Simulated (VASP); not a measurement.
# PrSi2Ni2 (P1) in VASP: single point with PBE+U

Aim: the single point of PrSi2Ni2 with PBE+U.

Program: VASP 6.6.1. These are calculated values, not measurements. Logs are shortened: lines on timing, memory, paths and dates and some standing lists are left out, and cuts for length are marked.

## Step 1: Starting point

The typed cell holds 5 atoms: a = 4.090 Å, b = 3.999 Å, c = 5.527 Å, α = 69.14°, β = 69.16°, γ = 89.45°.

The cell was built by a generator and needn't be a form met in nature.

## Step 2: Single point, PBE+U

File INCAR:

```
SYSTEM = PrSi2Ni2
PREC = Accurate
ENCUT = 520
EDIFF = 1E-6
ISMEAR = -1
SIGMA = 0.1
LREAL = .False.
LASPH = .True.
NELM = 150
ALGO = Normal
ISIF = 2
LWAVE = .False.
LCHARG = .False.
LMAXMIX = 6
LDAU = .True.
LDAUTYPE = 2
LDAUL = -1 2 3
LDAUU = 0 5.89 3.95
LDAUJ = 0 0 0
LDAUPRINT = 1
GGA = PE
NBANDS = 28
```

File KPOINTS:

```
Automatic mesh
0
Gamma
  5 5 4
  0.5 0 0.5
```

File POSCAR:

```
PrSi2Ni2
1.0
    0.0193950000      4.0896390000      0.0415200000
    3.9991020000      0.0193950000      0.0215340000
    1.9836380000      2.0051380000     -4.7528120000
Si Ni Pr
2 2 1
Direct
    0.3871940000      0.3562940000      0.2651670000
    0.6629190000      0.6249140000      0.7244430000
    0.2038080000      0.7148070000      0.5117900000
    0.7265180000      0.2466440000      0.5282710000
    0.9970180000      0.0005140000      0.0056750000
```

Potentials or basis: VASP PAW PBE potentials, release 64 (Si, Ni, Pr).

Command:

```
> cat potpaw_PBE.64/Si/POTCAR potpaw_PBE.64/Ni/POTCAR potpaw_PBE.64/Pr/POTCAR > POTCAR
> mpirun -np 1 vasp_std > vasp.out
```

OUTCAR:

```text
SYSTEM = PrSi2Ni2
   PREC = Accurate
   ENCUT = 520
   EDIFF = 1E-6
   ISMEAR = -1
   LREAL = .False.
   LASPH = .True.
   NELM = 150
   ISIF = 2
   GGA = PE

 ion  position               nearest neighbor table
   1  0.387  0.356  0.265-   3 2.26   4 2.28   3 2.41   4 2.53   2 2.59   5 3.02   5 3.12   5 3.14
                             5 3.19
   2  0.663  0.625  0.724-   3 2.07   4 2.12   4 2.31   3 2.51   1 2.59   5 3.03   5 3.12   5 3.23
                             5 3.27
   3  0.204  0.715  0.512-   2 2.07   1 2.26   1 2.41   2 2.51   4 2.67   4 2.83   4 2.88   5 3.03
                             5 3.04   4 3.08   5 3.17   5 3.32
   4  0.727  0.247  0.528-   2 2.12   1 2.28   2 2.31   1 2.53   3 2.67   3 2.83   3 2.88   5 3.06
                             5 3.07   3 3.08   5 3.20   5 3.20
   5  0.997  0.001  0.006-   1 3.02   3 3.03   2 3.03   3 3.04   4 3.06   4 3.07   2 3.12   1 3.12
                             1 3.14   3 3.17   1 3.19   4 3.20   4 3.20   2 3.23   2 3.27   3 3.32

  LATTYP: Found a triclinic cell.
 ALAT       =     4.0898957477
 B/A-ratio  =     1.3918618894
 C/A-ratio  =     1.3513104197
 COS(alpha) =     0.0054706431
 COS(beta)  =     0.3557570325
 COS(gamma) =     0.7116853897

  Lattice vectors:

 A1 = (  -0.0193950000,  -4.0896390000,  -0.0415200000)
 A2 = (   3.9797070000,  -4.0702440000,  -0.0199860000)
 A3 = (  -1.9836380000,  -2.0051380000,   4.7528120000)

Analysis of symmetry for initial positions (statically):
=====================================================================
 Subroutine PRICEL returns:
 Original cell was already a primitive cell.

 Routine SETGRP: Setting up the symmetry group for a
 triclinic supercell.

 Subroutine GETGRP returns: Found  1 space group operations
 (whereof  1 operations were pure point group operations)
 out of a pool of  2 trial point group operations.

The static configuration has the point symmetry C_1 .

Analysis of symmetry for dynamics (positions and initial velocities):
=====================================================================
 Subroutine PRICEL returns:
 Original cell was already a primitive cell.

 Routine SETGRP: Setting up the symmetry group for a
 triclinic supercell.

 Subroutine GETGRP returns: Found  1 space group operations
 (whereof  1 operations were pure point group operations)
 out of a pool of  2 trial point group operations.

The dynamic configuration has the point symmetry C_1 .

 Subroutine INISYM returns: Found  1 space group operations
 (whereof  1 operations are pure point group operations),
 and found     1 'primitive' translations

----------------------------------------------------------------------------------------

                                     Primitive cell

  volume of cell :      78.2351

  direct lattice vectors                    reciprocal lattice vectors
     0.019395000  4.089639000  0.041520000    -0.001730163  0.243492973  0.102003823
[... 87 lines left out ...]
   LNONCOLLINEAR =      F non collinear calculations
   LSORBIT =      F    spin-orbit coupling
   LASPH  =      T    aspherical Exc in radial PAW
   ENCUT  =  520.0 eV  38.22 Ry    6.18 a.u.   7.60  7.44 10.28*2*pi/ulx,y,z
   NELM   =    150;   NELMIN=  2; NELMDL= -5     # of ELM steps
   EDIFF  = 0.1E-05   stopping-criterion for ELM
   LREAL  =      F    real-space projection
[... 7 lines left out ...]
   TEBEG  =    0.0;   TEEND  =   0.0 temperature during run
   PSTRESS=    0.0 pullay stress
   NELECT =      41.0000    total number of electrons
   NUPDOWN=      -1.0000    fix difference up-down
   EMIN   =  10.00;   EMAX   =-10.00  energy-range for DOS
   EFERMI =   0.00;   METHOD = LEGACY
   ISMEAR =    -1;   SIGMA  =   0.10  broadening in eV -4-tet -1-fermi 0-gaus
   EFERMI_NEDOS =   21; number of points for ismear=-14 and -15
   IALGO  =     38    algorithm
   IMIX   =      4    mixing-type and parameters
     AMIX     =   0.40;   BMIX     =  1.00
     AMIX_MAG =   1.60;   BMIX_MAG =  1.00
  volume/ion in A,a.u.               =      15.65       105.59
  Fermi-wavevector in a.u.,A,eV,Ry     =   1.319883  2.494218 23.702605  1.742092
  Thomas-Fermi vector in A             =   2.449750
   LORBIT       =      0    0 simple, 1 ext, 2 COOP (PROOUT), +10 PAW based schemes
 LDA+U is selected, type is set to LDAUTYPE =  2
   angular momentum for each species LDAUL =    -1    2    3
   U (eV)           for each species LDAUU =   0.0  5.9  4.0
   J (eV)           for each species LDAUJ =   0.0  0.0  0.0
   GGA     = PE    functional components
   LHFCALC =     F    Hartree Fock is set to
   AEXX    =    0.0000 exact exchange contribution
   IVDW    =     0    specifies the selected vdW correction
   LEPSILON=     F    determine dielectric tensor
   LRPA    =     F    only Hartree local field effects (RPA)
 non-spin polarized calculation
  energy-cutoff  :      520.00
  volume of cell :       78.24
 maximum number of plane-waves:      2124
   NGX = 15   NGY = 15   NGZ = 21

atom =   3  type =  2  l = 2

 onsite density matrix

spin component  1
[... 87 lines left out ...]
  o =  0.0095  v =  0.1416 -0.1376  0.1568  0.2284 -0.4730 -0.0467  0.8114  0.0000  0.0000  0.0000  0.0000  0.0000  0.0000  0.0000      0.0000  0.0000  0.0000  0.0000  0.0000  0.0000  0.0000  0.0000  0.0000  0.0000  0.0000  0.0000  0.0000  0.0000
  o =  0.0095  v =  0.0000  0.0000  0.0000  0.0000  0.0000  0.0000  0.0000  0.1416 -0.1376  0.1568  0.2284 -0.4730 -0.0467  0.8114      0.0000  0.0000  0.0000  0.0000  0.0000  0.0000  0.0000  0.0000  0.0000  0.0000  0.0000  0.0000  0.0000  0.0000
  o =  0.0098  v =  0.6596 -0.1445  0.6910  0.0545  0.1342 -0.0264 -0.2118  0.0000  0.0000  0.0000  0.0000  0.0000  0.0000  0.0000      0.0000  0.0000  0.0000  0.0000  0.0000  0.0000  0.0000  0.0000  0.0000  0.0000  0.0000  0.0000  0.0000  0.0000
  o =  0.0098  v =  0.0000  0.0000  0.0000  0.0000  0.0000  0.0000  0.0000  0.6596 -0.1445  0.6910  0.0545  0.1342 -0.0264 -0.2118      0.0000  0.0000  0.0000  0.0000  0.0000  0.0000  0.0000  0.0000  0.0000  0.0000  0.0000  0.0000  0.0000  0.0000
  o =  0.0122  v =  0.1584  0.9731  0.0997 -0.0638 -0.0736 -0.0070  0.0928  0.0000  0.0000  0.0000  0.0000  0.0000  0.0000  0.0000      0.0000  0.0000  0.0000  0.0000  0.0000  0.0000  0.0000  0.0000  0.0000  0.0000  0.0000  0.0000  0.0000  0.0000
  o =  0.0122  v =  0.0000  0.0000  0.0000  0.0000  0.0000  0.0000  0.0000  0.1584  0.9731  0.0997 -0.0638 -0.0736 -0.0070  0.0928      0.0000  0.0000  0.0000  0.0000  0.0000  0.0000  0.0000  0.0000  0.0000  0.0000  0.0000  0.0000  0.0000  0.0000
  o =  0.0143  v =  0.0000  0.0000  0.0000  0.0000  0.0000  0.0000  0.0000 -0.0810  0.1059 -0.0551  0.9597  0.1329 -0.1257 -0.1572      0.0000  0.0000  0.0000  0.0000  0.0000  0.0000  0.0000  0.0000  0.0000  0.0000  0.0000  0.0000  0.0000  0.0000
  o =  0.0143  v = -0.0810  0.1059 -0.0551  0.9597  0.1329 -0.1257 -0.1572  0.0000  0.0000  0.0000  0.0000  0.0000  0.0000  0.0000      0.0000  0.0000  0.0000  0.0000  0.0000  0.0000  0.0000  0.0000  0.0000  0.0000  0.0000  0.0000  0.0000  0.0000
  o =  0.2857  v =  0.0000  0.0000  0.0000  0.0000  0.0000  0.0000  0.0000 -0.4770  0.0196  0.4380 -0.1146 -0.0557 -0.7498 -0.0415      0.0000  0.0000  0.0000  0.0000  0.0000  0.0000  0.0000  0.0000  0.0000  0.0000  0.0000  0.0000  0.0000  0.0000
  o =  0.2857  v = -0.4770  0.0196  0.4380 -0.1146 -0.0557 -0.7498 -0.0415  0.0000  0.0000  0.0000  0.0000  0.0000  0.0000  0.0000      0.0000  0.0000  0.0000  0.0000  0.0000  0.0000  0.0000  0.0000  0.0000  0.0000  0.0000  0.0000  0.0000  0.0000
  o =  0.2926  v = -0.2349  0.0061  0.2437  0.0721 -0.7462  0.3607 -0.4396  0.0000  0.0000  0.0000  0.0000  0.0000  0.0000  0.0000      0.0000  0.0000  0.0000  0.0000  0.0000  0.0000  0.0000  0.0000  0.0000  0.0000  0.0000  0.0000  0.0000  0.0000
  o =  0.2926  v =  0.0000  0.0000  0.0000  0.0000  0.0000  0.0000  0.0000 -0.2349  0.0061  0.2437  0.0721 -0.7462  0.3607 -0.4396      0.0000  0.0000  0.0000  0.0000  0.0000  0.0000  0.0000  0.0000  0.0000  0.0000  0.0000  0.0000  0.0000  0.0000
  o =  0.2971  v =  0.0000  0.0000  0.0000  0.0000  0.0000  0.0000  0.0000  0.4801 -0.0417 -0.4834 -0.0379 -0.4186 -0.5375 -0.2617      0.0000  0.0000  0.0000  0.0000  0.0000  0.0000  0.0000  0.0000  0.0000  0.0000  0.0000  0.0000  0.0000  0.0000
  o =  0.2971  v =  0.4801 -0.0417 -0.4834 -0.0379 -0.4186 -0.5375 -0.2617  0.0000  0.0000  0.0000  0.0000  0.0000  0.0000  0.0000      0.0000  0.0000  0.0000  0.0000  0.0000  0.0000  0.0000  0.0000  0.0000  0.0000  0.0000  0.0000  0.0000  0.0000

 number of electron      41.0000000 magnetization

 Free energy of the ion-electron system (eV)
  ---------------------------------------------------
  ext. energy  EPLUGINS =         0.00000000
  ---------------------------------------------------
  free energy    TOTEN  =       -20.58952106 eV

  energy without entropy =      -20.27583424  energy(sigma->0) =      -20.43267765

 E-fermi :   8.3974     XC(G=0): -11.6193

 val. band max:        8.3890565489   @ k =  -0.1000  -0.0000   0.1250
 cond. band min:       8.4120558491   @ k =  -0.1000  -0.0000   0.1250
 fundamental gap:      0.0229993002
 Fermi energy:         8.3974407198

 k-point     1 :       0.1000    0.0000    0.1250
  band No.  band energies     occupation
      1     -27.5835      2.00000
      2      -9.5782      2.00000
      3      -9.4556      2.00000
      4      -9.3768      2.00000
      5      -1.6656      2.00000
      6       1.6391      2.00000
[... 733 lines left out ...]
     27       9.7213      0.00000
     28      10.0475      0.00000

 [... further k-points ...]

------------------------ aborting loop because EDIFF is reached ----------------------------------------

  FORCE on cell =-STRESS in cart. coord.  units (eV):
  Direction    XX          YY          ZZ          XY          YZ          ZX
  --------------------------------------------------------------------------------------
  -------------------------------------------------------------------------------------
  Total        0.3405116     -0.6241630     -2.1559917     -0.1995822      0.3981139     -1.4316901
  in kB        6.9733406    -12.7822417    -44.1525778     -4.0872467      8.1529781    -29.3195963
  external PRESSURE =     -16.6538263 kB  Pullay stress =       0.0000000 kB

 VOLUME and BASIS-vectors are now :
 -----------------------------------------------------------------------------
  energy-cutoff  :      520.00
  volume of cell :       78.24
      direct lattice vectors                 reciprocal lattice vectors
     0.019395000  4.089639000  0.041520000    -0.001730163  0.243492973  0.102003823
     3.999102000  0.019395000  0.021534000     0.249511282 -0.002230986  0.103195040
     1.983638000  2.005138000 -4.752812000     0.001115369  0.002117017 -0.209043109

 POSITION                                       TOTAL-FORCE (eV/Angst)
 -----------------------------------------------------------------------------------
      1.95836      2.12209     -1.23654        -0.183026     -0.603734     -0.213511
      3.94898      4.17583     -3.40216         1.072866     -1.964467     -1.533938
      3.87775      1.87357     -2.40859         0.478146      1.934157      0.901268
      2.04834      4.03524     -2.47530        -0.987985      0.426884      0.961559
      0.03265      4.08883      0.01444        -0.380000      0.207161     -0.115377
 -----------------------------------------------------------------------------------
    total drift:                               -0.001126      0.000034     -0.000128

  FREE ENERGIE OF THE ION-ELECTRON SYSTEM (eV)
  ---------------------------------------------------
  free  energy   TOTEN  =       -20.5895210614 eV

  energy  without entropy=      -20.2758342375  energy(sigma->0) =      -20.43267765
```

Wall time 18 min (1 thread of AMD EPYC 7R43 (Zen 3), shared host); peak memory 0.23 GiB.

What came out:

| Item | Value |
| --- | --- |
| Free energy | -20.5895 eV |
| Pressure | -1.7 GPa |
| Largest force | 2.714 eV/Å |
| Band gap on the k mesh | none (metal or under the smearing width) |

Forces on the atoms (eV/Å):
```
Si  -0.183 -0.604 -0.214
Si   1.073 -1.964 -1.534
Ni   0.478  1.934  0.901
Ni  -0.988  0.427  0.962
Pr  -0.380  0.207 -0.115
```

Stress tensor (GPa, compression positive):
```
 0.70 -0.41 -2.93
-0.41 -1.28  0.82
-2.93  0.82 -4.42
```

Levels at points of the mesh, in eV from the Fermi level:
| k point | band 16 | band 17 | band 18 | band 19 | band 20 | band 21 | band 22 | band 23 | band 24 | band 25 |
| --- | --- | --- | --- | --- | --- | --- | --- | --- | --- | --- |
| (0.10, 0.00, 0.12) | -1.80 | -1.69 | -1.28 | -0.89 | -0.49 | -0.04 | -0.01 | 0.10 | 1.16 | 1.24 |

Eigenvalues of the final occupation matrices:
| site | spin | trace | eigenvalues |
| --- | --- | --- | --- |
| site 3 d | 1 | 4.40 | 0.87 0.87 0.88 0.89 0.90 |
| site 3 d | 2 | 4.40 | 0.87 0.87 0.88 0.89 0.90 |
| site 4 d | 1 | 4.40 | 0.87 0.87 0.88 0.88 0.90 |
| site 4 d | 2 | 4.40 | 0.87 0.87 0.88 0.88 0.90 |
| site 5 f | 1 | 0.92 | 0.01 0.01 0.01 0.01 0.29 0.29 0.30 |
| site 5 f | 2 | 0.92 | 0.01 0.01 0.01 0.01 0.29 0.29 0.30 |

Caveat: U without spin polarisation on a metal has little footing; forces of over 1 eV/Å show positions far from the minimum, so gaps and moduli don't describe the material at rest.
